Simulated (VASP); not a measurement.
These are r2SCAN meta-GGA, VASP's PBE PAW potentials (set 64) (plane waves; VASP) values and carry that method's errors.

VASP input:

POSCAR:
```
LiI
1
    0.0000000000     2.9976166502     2.9976166502
    2.9976166502     0.0000000000     2.9976166502
    2.9976166502     2.9976166502     0.0000000000
Li I
1 1
Direct
  1.0000000000   0.0000000000   0.0000000000
  0.5000000000   0.5000000000   0.5000000000
```

**KPOINTS**
```
Automatic
0
G
  8 8 8
```

**INCAR**
```
SYSTEM = LiI
PREC = Accurate
ENCUT = 520
EDIFF = 1E-7
NELM = 100
ALGO = Normal
LREAL = .FALSE.
LASPH = .TRUE.
ISMEAR = 0
SIGMA = 0.05
METAGGA = R2SCAN
LMIXTAU = .TRUE.
LMAXMIX = 4
LWAVE = .FALSE.
LCHARG = .FALSE.
ISIF = 2
```

POTCAR, in this order: Li_sv I (PBE.64 set). Program: vasp_std.

Unless said otherwise, spin-orbit coupling is left out, though it shifts the bands of the heavy elements here.

Q: Estimate the energy per atom (σ→0), band gap (on the k-mesh).

A: 
energy per atom (σ→0): -14.849 eV/atom
band gap (on the k-mesh): 5.09 eV

OSZICAR:
```
...
DAV:  24    -0.296979961642E+02    0.12759E-06   -0.10627E-07   551   0.411E-03    0.335E-03
DAV:  25    -0.296979969832E+02   -0.81896E-06   -0.44907E-08   534   0.292E-03    0.225E-03
DAV:  26    -0.296979980309E+02   -0.10477E-05   -0.20065E-08   307   0.159E-03    0.727E-04
DAV:  27    -0.296979984126E+02   -0.38171E-06   -0.48894E-09   288   0.675E-04    0.510E-05
DAV:  28    -0.296979985705E+02   -0.15788E-06   -0.55600E-10   278   0.308E-04    0.499E-05
DAV:  29    -0.296979986761E+02   -0.10555E-06   -0.29017E-10   270   0.233E-04    0.601E-05
DAV:  30    -0.296979986899E+02   -0.13862E-07   -0.88930E-11   270   0.148E-04
   1 F= -.29697999E+02 E0= -.29697999E+02  d E =-.124778E-29
```

The compound is LiI in the rock salt structure. It was relaxed first.
